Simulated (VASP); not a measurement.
# TaMoSeS3 (an interface model) in VASP: single point with HSE06

Aim: the single point of TaMoSeS3 (an interface model) with HSE06.

Program: VASP 6.6.1. These are calculated values, not measurements. Logs are shortened: lines on timing, memory, paths and dates and some standing lists are left out, and cuts for length are marked.

## 1. Starting point

The cell holds a interface, 6 atoms: a = 3.236 Å, b = 3.236 Å, c = 24.520 Å, α = 90.00°, β = 90.00°, γ = 120.00°.

The cell was built by a generator and needn't be a form met in nature.

## 2. Single point, HSE06

POSCAR reads:

```
TaMoSeS3
1.0
    3.2356011325      0.0000000000      0.0000000000
   -1.6178005663      2.8021127773      0.0000000000
    0.0000000000      0.0000000000     24.5200000000
S Ta Mo Se
3 1 1 1
Direct
    0.6666666667      0.3333333333      0.3157666607
    0.6666666667      0.3333333333      0.4443318284
    0.0000000000      0.0000000000      0.5534776713
    0.3333333333      0.6666666667      0.3803559441
    0.3333333333      0.6666666667      0.6147975939
    0.0000000000      0.0000000000      0.6835215252
```

INCAR.step1 reads:

```
PREC = Accurate
ENCUT = 520
EDIFF = 1E-5
ISMEAR = 0
SIGMA = 0.04
LREAL = False
LASPH = True
NELM = 100
ALGO = Normal
ISIF = 2
LWAVE = True
LCHARG = False
LDIPOL = True
IDIPOL = 3
DIPOL = 0.5 0.5 0.499
NBANDS = 34
GGA = PE
```

INCAR.step2 reads:

```
PREC = Accurate
ENCUT = 520
EDIFF = 1E-6
ISMEAR = 0
SIGMA = 0.04
LREAL = False
LASPH = True
NELM = 100
ALGO = Normal
ISIF = 2
LWAVE = False
LCHARG = False
LDIPOL = True
IDIPOL = 3
DIPOL = 0.5 0.5 0.499
GGA = PE
LHFCALC = True
HFSCREEN = 0.2079
PRECFOCK = Fast
NBANDS = 34
ISTART = 1
```

KPOINTS reads:

```
Automatic mesh
0
Gamma
  6 6 1
```

Potentials or basis: VASP PAW PBE potentials, release 64 (S, Ta_pv, Mo_sv, Se).

Launch:

```sh
cat potpaw_PBE.64/S/POTCAR potpaw_PBE.64/Ta_pv/POTCAR potpaw_PBE.64/Mo_sv/POTCAR potpaw_PBE.64/Se/POTCAR > POTCAR
cp INCAR.step1 INCAR
mpirun -np 1 vasp_std > vasp.out
cp INCAR.step2 INCAR
mpirun -np 1 vasp_std > vasp.out
```

OUTCAR:

```text
PREC = Accurate
   ENCUT = 520
   EDIFF = 1E-6
   ISMEAR = 0
   LREAL = False
   LASPH = True
   NELM = 100
   ISIF = 2
   GGA = PE
   LHFCALC = True
   HFSCREEN = 0.2079
   PRECFOCK = Fast
   ISTART = 1

 ion  position               nearest neighbor table
   1  0.667  0.333  0.316-   4 2.45   4 2.45   4 2.45
   2  0.667  0.333  0.444-   4 2.44   4 2.44   4 2.44
   3  0.000  0.000  0.553-   5 2.40   5 2.40   5 2.40
   4  0.333  0.667  0.380-   2 2.44   2 2.44   2 2.44   1 2.45   1 2.45   1 2.45
   5  0.333  0.667  0.615-   3 2.40   3 2.40   3 2.40   6 2.52   6 2.52   6 2.52
   6  0.000  0.000  0.684-   5 2.52   5 2.52   5 2.52

  LATTYP: Found a hexagonal cell.
 ALAT       =     3.2356011325
 C/A-ratio  =     7.5781899548

  Lattice vectors:

 A1 = (   3.2356011325,   0.0000000000,   0.0000000000)
 A2 = (  -1.6178005663,   2.8021127773,   0.0000000000)
 A3 = (   0.0000000000,   0.0000000000,  24.5200000000)

Analysis of symmetry for initial positions (statically):
=====================================================================
 Subroutine PRICEL returns:
 Original cell was already a primitive cell.

 Routine SETGRP: Setting up the symmetry group for a
 hexagonal supercell.

 Subroutine GETGRP returns: Found  6 space group operations
 (whereof  6 operations were pure point group operations)
 out of a pool of 24 trial point group operations.

The static configuration has the point symmetry C_3v.

Analysis of symmetry for dynamics (positions and initial velocities):
=====================================================================
 Subroutine PRICEL returns:
 Original cell was already a primitive cell.

 Routine SETGRP: Setting up the symmetry group for a
 hexagonal supercell.

 Subroutine GETGRP returns: Found  6 space group operations
 (whereof  6 operations were pure point group operations)
 out of a pool of 24 trial point group operations.

The dynamic configuration has the point symmetry C_3v.

 Subroutine INISYM returns: Found  6 space group operations
 (whereof  6 operations are pure point group operations),
 and found     1 'primitive' translations

----------------------------------------------------------------------------------------

                                     Primitive cell

  volume of cell :     222.3111

  direct lattice vectors                    reciprocal lattice vectors
     3.235601132  0.000000000  0.000000000     0.309061581  0.178436787  0.000000000
    -1.617800566  2.802112777  0.000000000     0.000000000  0.356873573  0.000000000
     0.000000000  0.000000000 24.520000000     0.000000000  0.000000000  0.040783034

  length of vectors
     3.235601132  3.235601133 24.520000000     0.356873573  0.356873573  0.040783034

  position of ions in fractional coordinates (direct lattice)
     0.666666667  0.333333333  0.315766661
     0.666666667  0.333333333  0.444331828
     0.000000000  0.000000000  0.553477671
     0.333333333  0.666666667  0.380355944
     0.333333333  0.666666667  0.614797594
     0.000000000  0.000000000  0.683521525

  ion indices of the primitive-cell ions
   primitive index   ion index
                 1           1
                 2           2
                 3           3
                 4           4
                 5           5
                 6           6

----------------------------------------------------------------------------------------

 KPOINTS: Automatic mesh

Automatic generation of k-mesh.
 Grid dimensions read from file:
 generate k-points for:    6    6    1

 Generating k-lattice:

  Cartesian coordinates                     Fractional coordinates (reciprocal lattice)
     0.051510263  0.029739464  0.000000000     0.166666667 -0.000000000  0.000000000
     0.000000000  0.059478929  0.000000000     0.000000000  0.166666667  0.000000000
     0.000000000  0.000000000  0.040783034     0.000000000  0.000000000  1.000000000

  Length of vectors
     0.059478929  0.059478929  0.040783034

  Shift w.r.t. Gamma in fractional coordinates (k-lattice)
     0.000000000  0.000000000  0.000000000

 Subroutine IBZKPT returns following result:
 ===========================================

 Found      7 irreducible k-points:

 Following reciprocal coordinates:
            Coordinates               Weight
  0.000000  0.000000  0.000000      1.000000
  0.166667 -0.000000  0.000000      6.000000
  0.333333  0.000000  0.000000      6.000000
  0.500000 -0.000000  0.000000      3.000000
  0.166667  0.166667  0.000000      6.000000
  0.333333  0.166667  0.000000     12.000000
  0.333333  0.333333  0.000000      2.000000
   k-points           NKPTS =      7   k-points in BZ     NKDIM =     36   number of bands    NBANDS=     34
   number of dos      NEDOS =    301   number of ions     NIONS =      6
   total plane-waves  NPLWV = 110592
   dimension x,y,z NGX =    24 NGY =   24 NGZ =  192
   dimension x,y,z NGXF=    48 NGYF=   48 NGZF=  384
   ions per type =               3   1   1   1
   NGX,Y,Z   is equivalent  to a cutoff of  12.33, 12.33, 13.02 a.u.
   NGXF,Y,Z  is equivalent  to a cutoff of  24.66, 24.66, 26.04 a.u.
 SYSTEM =  unknown system
   PREC   = accura    normal or accurate (medium, high low for compatibility)
   ISTART =      1    job   : 0-new  1-cont  2-samecut
   ICHARG =      0    charge: 1-file 2-atom 10-const
   ISPIN  =      1    spin polarized calculation?
   LNONCOLLINEAR =      F non collinear calculations
   LSORBIT =      F    spin-orbit coupling
   LASPH  =      T    aspherical Exc in radial PAW
   ENCUT  =  520.0 eV  38.22 Ry    6.18 a.u.   6.02  6.02 45.59*2*pi/ulx,y,z
   NELM   =    100;   NELMIN=  2; NELMDL=  0     # of ELM steps
   EDIFF  = 0.1E-05   stopping-criterion for ELM
   LREAL  =      F    real-space projection
   EDIFFG = 0.1E-04   stopping-criterion for IOM
   NSW    =      0    number of steps for IOM
   IBRION =     -1    ionic relax: 0-MD 1-quasi-New 2-CG
   NFREE  =      0    steps in history (QN), initial steepest desc. (CG)
   ISIF   =      2    stress and relaxation
   ISYM   =      3    0-nonsym 1-usesym 2-fastsym
   POTIM  = 0.5000    time-step for ionic-motion
   TEBEG  =    0.0;   TEEND  =   0.0 temperature during run
   PSTRESS=    0.0 pullay stress
   NELECT =      49.0000    total number of electrons
   NUPDOWN=      -1.0000    fix difference up-down
   EMIN   =  10.00;   EMAX   =-10.00  energy-range for DOS
   EFERMI =   0.00;   METHOD = LEGACY
   ISMEAR =     0;   SIGMA  =   0.04  broadening in eV -4-tet -1-fermi 0-gaus
   EFERMI_NEDOS =   21; number of points for ismear=-14 and -15
   IALGO  =     38    algorithm
   IMIX   =      1    mixing-type and parameters
     AMIX     =   0.40;   BMIX     =  1.00
     AMIX_MAG =   1.60;   BMIX_MAG =  1.00
  volume/ion in A,a.u.               =      37.05       250.04
  Fermi-wavevector in a.u.,A,eV,Ry     =   0.988902  1.868753 13.305502  0.977927
  Thomas-Fermi vector in A             =   2.120462
   LORBIT       =      0    0 simple, 1 ext, 2 COOP (PROOUT), +10 PAW based schemes
   GGA     = PE    functional components
   LHFCALC =     T    Hartree Fock is set to
   PRECFOCK=fast      Normal, Fast or Accurate (Low or Medium for compatibility)
   ENCUT4O =  -1.0   cutoff for four orbital integrals eV
   NKREDX  =     1    reduce k-point grid by
   NKREDY  =     1    reduce k-point grid by
   NKREDZ  =     1    reduce k-point grid by
   AEXX    =    0.2500 exact exchange contribution
   HFSCREEN=    0.2079 screening length (either q_TF or 0.3 A-1)
   HFSCREENC=   0.2079 screening length for correlation (either q_TF or 0.3 A-1)
   ENCUTFOCK=  -1.0 apply spherical cutoff to Coloumb kernel
   IVDW    =     0    specifies the selected vdW correction
   LEPSILON=     F    determine dielectric tensor
   LRPA    =     F    only Hartree local field effects (RPA)
 non-spin polarized calculation
 Gauss-broadening in eV      SIGMA  =   0.04
  energy-cutoff  :      520.00
  volume of cell :      222.31
 maximum number of plane-waves:      6024
  NGX = 14; NGY = 14; NGZ =108

 number of electron      49.0000008 magnetization

 dipolmoment           0.000000      0.000000     -0.059939 electrons x Angstroem

 Free energy of the ion-electron system (eV)
  ---------------------------------------------------
  ext. energy  EPLUGINS =         0.00000000
  ---------------------------------------------------
  free energy    TOTEN  =       -52.27824837 eV

  energy without entropy =      -52.27225632  energy(sigma->0) =      -52.27525234

 E-fermi :   0.2837     XC(G=0):  -4.7962

 val. band max:        0.0817978327   @ k =   0.1667   0.1667   0.0000
 cond. band min:       0.3027839339   @ k =   0.3333   0.1667   0.0000
 fundamental gap:      0.2209861011
 Fermi energy:         0.2837064828

 k-point     1 :       0.0000    0.0000    0.0000
  band No.  band energies     occupation
      1     -65.3081      2.00000
      2     -38.0528      2.00000
      3     -37.8194      2.00000
      4     -37.8194      2.00000
      5     -36.7470      2.00000
      6     -36.5350      2.00000
[... 26 lines left out ...]
     33       4.2493      0.00000
     34       4.9967      0.00000

 k-point     2 :       0.1667   -0.0000    0.0000
  band No.  band energies     occupation
      1     -65.2988      2.00000
      2     -38.0332      2.00000
      3     -37.9195      2.00000
      4     -37.8424      2.00000
      5     -36.7238      2.00000
      6     -36.6594      2.00000
[... 26 lines left out ...]
     33       5.0625      0.00000
     34       5.5814      0.00000

 k-point     3 :       0.3333    0.0000    0.0000
  band No.  band energies     occupation
      1     -65.2802      2.00000
      2     -38.1155      2.00000
      3     -37.9933      2.00000
      4     -37.8881      2.00000
      5     -36.9007      2.00000
      6     -36.6767      2.00000
[... 26 lines left out ...]
     33       6.1304      0.00000
     34       6.9185      0.00000

 k-point     4 :       0.5000   -0.0000    0.0000
  band No.  band energies     occupation
      1     -65.2708      2.00000
      2     -38.2115      2.00000
      3     -37.9731      2.00000
      4     -37.9109      2.00000
      5     -37.0178      2.00000
      6     -36.6528      2.00000
[... 26 lines left out ...]
     33       6.1889      0.00000
     34       6.4362      0.00000

 k-point     5 :       0.1667    0.1667    0.0000
  band No.  band energies     occupation
      1     -65.2848      2.00000
      2     -38.0484      2.00000
      3     -38.0034      2.00000
      4     -37.8956      2.00000
      5     -36.8184      2.00000
      6     -36.6886      2.00000
[... 26 lines left out ...]
     33       6.1742      0.00000
     34       6.5910      0.00000

 k-point     6 :       0.3333    0.1667    0.0000
  band No.  band energies     occupation
      1     -65.2708      2.00000
      2     -38.1617      2.00000
      3     -37.9734      2.00000
      4     -37.9617      2.00000
      5     -36.9577      2.00000
      6     -36.7092      2.00000
[... 26 lines left out ...]
     33       6.3205      0.00000
     34       7.1204      0.00000

 k-point     7 :       0.3333    0.3333    0.0000
  band No.  band energies     occupation
      1     -65.2662      2.00000
      2     -38.1070      2.00000
      3     -38.0766      2.00000
      4     -37.9635      2.00000
      5     -36.8977      2.00000
      6     -36.8453      2.00000
[... 26 lines left out ...]
     33       7.1461      0.00000
     34       7.2320      0.00000

------------------------ aborting loop because EDIFF is reached ----------------------------------------

 vacuum level on the upper side and lower side of the slab       (xc-potential included)        -0.591         0.579

  FORCE on cell =-STRESS in cart. coord.  units (eV):
  Direction    XX          YY          ZZ          XY          YZ          ZX
  --------------------------------------------------------------------------------------
  -------------------------------------------------------------------------------------
  Total        1.9155101      1.9155101      0.6778588     -0.0000000     -0.0000000     -0.0000000
  in kB       13.8049228     13.8049228      4.8852720     -0.0000000     -0.0000000     -0.0000000
  external PRESSURE =      10.8317058 kB  Pullay stress =       0.0000000 kB

 VOLUME and BASIS-vectors are now :
 -----------------------------------------------------------------------------
  energy-cutoff  :      520.00
  volume of cell :      222.31
      direct lattice vectors                 reciprocal lattice vectors
     3.235601132  0.000000000  0.000000000     0.309061581  0.178436787  0.000000000
    -1.617800566  2.802112777  0.000000000     0.000000000  0.356873573  0.000000000
     0.000000000  0.000000000 24.520000000     0.000000000  0.000000000  0.040783034

 POSITION                                       TOTAL-FORCE (eV/Angst)
 -----------------------------------------------------------------------------------
      1.61780      0.93404      7.74260         0.000000      0.000000      0.009920
      1.61780      0.93404     10.89502        -0.000000     -0.000000     -0.240559
      0.00000      0.00000     13.57127         0.000000      0.000000      0.274124
     -0.00000      1.86808      9.32633         0.000000      0.000000     -0.074447
     -0.00000      1.86808     15.07484        -0.000000      0.000000      0.156570
      0.00000      0.00000     16.75995        -0.000000     -0.000000     -0.125608
 -----------------------------------------------------------------------------------
    total drift:                                0.000000      0.000000      0.002559

  FREE ENERGIE OF THE ION-ELECTRON SYSTEM (eV)
  ---------------------------------------------------
  free  energy   TOTEN  =       -52.2782483704 eV

  energy  without entropy=      -52.2722563179  energy(sigma->0) =      -52.27525234

 vacuum level on the upper side and lower side of the slab         5.162         6.346
```

Wall time 39 min (1 thread of Intel Xeon 6975P-C (Granite Rapids), shared host); peak memory 0.5 GiB.

Results:

| Item | Value |
| --- | --- |
| Free energy | -52.2782 eV |
| Largest force | 0.274 eV/Å |
| Band gap on the k mesh | none (metal or under the smearing width) |

Forces on the atoms (eV/Å):
```
S    0.000  0.000  0.010
S    0.000  0.000 -0.241
S    0.000  0.000  0.274
Ta   0.000  0.000 -0.074
Mo   0.000  0.000  0.157
Se   0.000  0.000 -0.126
```

Levels at points of the mesh, in eV from the Fermi level:
```
           k point  band 21  band 22  band 23  band 24  band 25  band 26  band 27  band 28
(0.00, 0.00, 0.00)    -2.09    -1.63    -1.63    -0.42     1.40     2.76     2.76     3.15
(0.50, 0.00, 0.00)    -2.28    -1.81    -1.57    -1.46    -0.53     1.96     2.47     3.72
```

Caveat: the k mesh is coarse (spacing up to 0.37 Å⁻¹), so the values aren't converged, least of all with exact exchange; the PAW data sets were made with another functional, which shifts forces and pressure a little. The run has no spin-orbit coupling, so splittings on Ta are missing.
